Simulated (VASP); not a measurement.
A convergence study with VASP on Ho (space group no. 194 when undisturbed): a few settings are varied, all else stays as given below, so the limit is that of these other settings. One atom is moved off its site, so that forces are finite.

```xyz
2
Lattice="1.7954 -3.1097 0.0000 1.7954 3.1097 0.0000 0.0000 0.0000 5.6369" Properties=species:S:1:pos:R:3 pbc="T T T"
Ho     1.7954     1.0366     1.4592
Ho     1.7954    -1.0366     4.2276
```
Starting moments (μB, in the order of the record's atoms Ho Ho): 4.0 4.0.

All values below come from PBE GGA, VASP's PBE PAW potentials (set 64) (plane waves; VASP). The last row used: 300 eV cut-off, 18×18×10 Γ-centred mesh, first-order Methfessel-Paxton smearing of 0.010 eV, potentials Ho.

```json
[
 {"setting": "SIGMA = 1.0", "E (eV/atom)": "-6.1853", "pressure (GPa)": "1.60", "largest force (eV/Å)": "0.191", "moment (μB)": "7.255", "irreducible k-points": "330"},
 {"setting": "SIGMA = 0.5", "E (eV/atom)": "-6.4485", "pressure (GPa)": "1.43", "largest force (eV/Å)": "0.209", "moment (μB)": "7.436", "irreducible k-points": "330"},
 {"setting": "SIGMA = 0.3", "E (eV/atom)": "-6.4373", "pressure (GPa)": "1.25", "largest force (eV/Å)": "0.212", "moment (μB)": "7.229", "irreducible k-points": "330"},
 {"setting": "SIGMA = 0.2", "E (eV/atom)": "-6.4342", "pressure (GPa)": "1.34", "largest force (eV/Å)": "0.209", "moment (μB)": "7.181", "irreducible k-points": "330"},
 {"setting": "SIGMA = 0.1", "E (eV/atom)": "-6.4334", "pressure (GPa)": "1.07", "largest force (eV/Å)": "0.205", "moment (μB)": "7.155", "irreducible k-points": "330"},
 {"setting": "SIGMA = 0.05", "E (eV/atom)": "-6.4644", "pressure (GPa)": "1.25", "largest force (eV/Å)": "0.169", "moment (μB)": "7.122", "irreducible k-points": "330"},
 {"setting": "SIGMA = 0.02", "E (eV/atom)": "-6.4646", "pressure (GPa)": "1.10", "largest force (eV/Å)": "0.170", "moment (μB)": "7.114", "irreducible k-points": "330"},
 {"setting": "SIGMA = 0.01", "E (eV/atom)": "-6.4646", "pressure (GPa)": "1.21", "largest force (eV/Å)": "0.171", "moment (μB)": "7.115", "irreducible k-points": "330"}
]
```

Left out are rungs that failed or repeat a setting and relaxations that didn't move; long series are thinned to 24 rows.

The structure is a typed Ho crystal (space group no. 194). The cell was not relaxed at this level, it is distorted from the ideal structure. The spin order is ferromagnetic, as the start imposed; others were not tried. The 4f electrons are in the valence, without a Hubbard U, and such runs can settle in different 4f states. The jump in energy and force between SIGMA = 0.1 and 0.05 points to such a switch, not to smooth convergence with smearing, so compare widths only within 0.5 to 0.1 eV or within 0.05 to 0.01 eV. The pressure still scatters by about 0.1 GPa at the smallest widths.
